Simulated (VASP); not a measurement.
PbO (litharge) relaxed at rising pressure, in one space group throughout; other phases were not tried. The pressures are those reached. Calculation: PBE GGA, VASP's PBE PAW potentials (set 64) (plane waves; VASP).

Without a dispersion term in the relaxation, distances and binding between the weakly bound layers, chains or molecules are unreliable, and so is what depends on them.

| P (GPa) | V (Å³/atom) | k-mesh |
|---|---|---|
| 0.06 | 22.430 | 6×6×4 |
| 4.96 | 18.532 | 6×6×5 |
| 10.12 | 16.928 | 6×6×5 |
| 20.05 | 15.162 | 6×6×6 |
| 30.05 | 14.122 | 6×6×6 |

A change of mesh leaves a small step in the series.

**Question.** Fit an equation of state and predict the volume at 45.12 GPa.

**Answer.** Least squares on the third-order Birch-Murnaghan form, P = (3B0/2)(y⁷ − y⁵)[1 + (3/4)(B′ − 4)(y² − 1)] with y = (V0/V)^(1/3), gives V0 = 22.537 Å³/atom, B0 = 12 GPa and B′ = 7.7, and so 13.062 Å³/atom. The run gave 13.096 Å³/atom, +0.3 % from the fit. It used an 8×8×9 mesh and Methfessel-Paxton smearing of 0.1 eV, where the rows of the table have Gaussian smearing of 0.05 eV, so part of this small difference may come from the settings.

Pressures at which the relaxation failed are left out.

The compound is PbO in the litharge structure.
